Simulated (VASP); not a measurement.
Output of a VASP run:

File OSZICAR:
```
       N       E                     dE             d eps       ncg     rms          rms(c)
DAV:   1     0.133874978676E+03    0.13387E+03   -0.95465E+03   280   0.127E+03
DAV:   2    -0.157672717284E+00   -0.13403E+03   -0.13226E+03   322   0.342E+02
DAV:   3    -0.106623507287E+02   -0.10505E+02   -0.10414E+02   358   0.954E+01
DAV:   4    -0.108229043133E+02   -0.16055E+00   -0.16051E+00   346   0.130E+01
DAV:   5    -0.108265034153E+02   -0.35991E-02   -0.35991E-02   376   0.182E+00    0.369E+00
DAV:   6    -0.100165735503E+02    0.80993E+00   -0.17872E+00   314   0.666E+00    0.297E+00
DAV:   7    -0.996377208809E+01    0.52801E-01   -0.23607E-01   304   0.244E+00    0.193E+00
DAV:   8    -0.997273445445E+01   -0.89624E-02   -0.17536E-02   286   0.126E+00    0.550E-01
DAV:   9    -0.997278031729E+01   -0.45863E-04   -0.48349E-04   370   0.193E-01    0.411E-01
DAV:  10    -0.997458552276E+01   -0.18052E-02   -0.35989E-03   280   0.378E-01    0.121E-01
DAV:  11    -0.997462358861E+01   -0.38066E-04   -0.12137E-04   328   0.104E-01    0.197E-02
DAV:  12    -0.997464765368E+01   -0.24065E-04   -0.44259E-05   280   0.417E-02    0.502E-03
DAV:  13    -0.997464813829E+01   -0.48461E-06   -0.61073E-06   340   0.134E-02    0.828E-03
DAV:  14    -0.997464803276E+01    0.10553E-06   -0.67834E-07   316   0.987E-03    0.364E-03
DAV:  15    -0.997464812290E+01   -0.90136E-07   -0.17263E-07   292   0.186E-03    0.426E-04
DAV:  16    -0.997464811862E+01    0.42724E-08   -0.46046E-09   230   0.569E-04
   1 F= -.99746481E+01 E0= -.99746481E+01  d E =-.997465E+01
```

File OUTCAR:
```
------------------------ aborting loop because EDIFF is reached ----------------------------------------
  FORCE on cell =-STRESS in cart. coord.  units (eV):
  Direction    XX          YY          ZZ          XY          YZ          ZX
  --------------------------------------------------------------------------------------
  Total        0.0387729      0.0387729      0.0387729     -0.0000000      0.0000000     -0.0000000
  in kB        0.8847015      0.8847015      0.8847015     -0.0000000      0.0000000     -0.0000000
  external PRESSURE =       0.8847015 kB  Pullay stress =       0.0000000 kB
  volume of cell :       70.22
      direct lattice vectors                 reciprocal lattice vectors
     0.000000000  3.274441063  3.274441063    -0.152697816  0.152697816  0.152697816
     3.274441063  0.000000000  3.274441063     0.152697816 -0.152697816  0.152697816
     3.274441063  3.274441063  0.000000000     0.152697816  0.152697816 -0.152697816
 POSITION                                       TOTAL-FORCE (eV/Angst)
 -----------------------------------------------------------------------------------
      1.63722      1.63722      1.63722        -0.000000     -0.000000     -0.000000
      4.91166      4.91166      4.91166         0.000000      0.000000      0.000000
      0.00000      0.00000      0.00000         0.000000      0.000000      0.000000
 -----------------------------------------------------------------------------------
    total drift:                                0.000000     -0.000000      0.000000
  FREE ENERGIE OF THE ION-ELECTRON SYSTEM (eV)
  ---------------------------------------------------
  free  energy   TOTEN  =        -9.9746481186 eV

  energy  without entropy=       -9.9746481186  energy(sigma->0) =       -9.97464812

 reached required accuracy - stopping structural energy minimisation
```
(Selected blocks of OUTCAR.)

**POSCAR**
```
Na2S
1
    0.0000000000     3.2744410635     3.2744410635
    3.2744410635     0.0000000000     3.2744410635
    3.2744410635     3.2744410635    -0.0000000000
Na S
2 1
Direct
  0.2500000000   0.2500000000   0.2500000000
  0.7500000000   0.7500000000   0.7500000000
  0.0000000000   0.0000000000   0.0000000000
```

Task: Write an INCAR and KPOINTS that could have produced this output.

Result: This is not unique; one that fits is the input of the run itself, PBE GGA, plane waves, VASP's PBE PAW potentials (set 64).

**KPOINTS**
```
Automatic mesh
0
Gamma
5 5 5
0 0 0
```

### INCAR
```
SYSTEM = Na2S
PREC = Accurate
ENCUT = 400
EDIFF = 1E-8
NELM = 100
ALGO = Normal
LREAL = .FALSE.
LASPH = .TRUE.
ISMEAR = 0
SIGMA = 0.05
GGA = PE
LWAVE = .FALSE.
LCHARG = .FALSE.
IBRION = 1
ISIF = 2
NSW = 30
EDIFFG = -0.001
```

POTCAR, in this order: Na_pv S (PBE.64 set). Program: vasp_std.

The compound is Na2S in the antifluorite structure. It was relaxed first. The start is the result of an earlier pass.
